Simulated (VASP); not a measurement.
Method: optB88-vdW, VASP's PBE PAW potentials (set 64) (plane waves; VASP).

A VASP calculation is set up with these files.

KPOINTS:
```
Automatic mesh
0
Gamma
10 10 7
0 0 0
```

INCAR:
```
SYSTEM = P
PREC = Accurate
ENCUT = 520
EDIFF = 1E-7
NELM = 100
ALGO = Normal
LREAL = .FALSE.
LASPH = .TRUE.
ISMEAR = 1
SIGMA = 0.1
GGA = BO
PARAM1 = 0.1833333333
PARAM2 = 0.22
LUSE_VDW = .TRUE.
AGGAC = 0.0
LWAVE = .FALSE.
LCHARG = .FALSE.
ISIF = 4
IBRION = 2
NSW = 30
EDIFFG = -0.01
```

### POSCAR
```
P
1
    1.6847858011    -5.3999905869     0.0000000000
    1.6847858011     5.3999905869     0.0000000000
    0.0000000000     0.0000000000     4.5109155177
P
4
Direct
  0.1009051170   0.8990948830   0.9179697005
  0.3990948830   0.6009051170   0.4179697005
  0.6009051170   0.3990948830   0.5820302995
  0.8990948830   0.1009051170   0.0820302995
```

POTCAR, in this order: P (PBE.64 set). Program: vasp_std.

Question: Estimate the energy per atom (σ→0), band gap (on the k-mesh).

Answer: 
The energy per atom (σ→0) comes out as -3.961 eV/atom and the band gap (on the k-mesh) comes out as 0.01 eV.

**OSZICAR**
```
...
   6 F= -.15843215E+02 E0= -.15843229E+02  d E =-.137592E-03
       N       E                     dE             d eps       ncg     rms          rms(c)
DAV:   1    -0.158432733838E+02   -0.58623E-04   -0.23214E-03  3550   0.287E-01    0.428E-02
DAV:   2    -0.158432527562E+02    0.20628E-04   -0.12951E-04  4672   0.800E-02    0.167E-02
DAV:   3    -0.158432386363E+02    0.14120E-04   -0.23420E-05  4132   0.304E-02    0.714E-03
DAV:   4    -0.158432373475E+02    0.12888E-05   -0.73942E-06  4636   0.167E-02    0.180E-03
DAV:   5    -0.158432373848E+02   -0.37286E-07   -0.54969E-07  3934   0.530E-03
   7 F= -.15843237E+02 E0= -.15843249E+02  d E =-.160234E-03
```

The compound is P in the black structure. This cell is one point of a volume scan, at 1.03 of the reference volume. Symmetry was kept, so distortions that lower it aren't found.
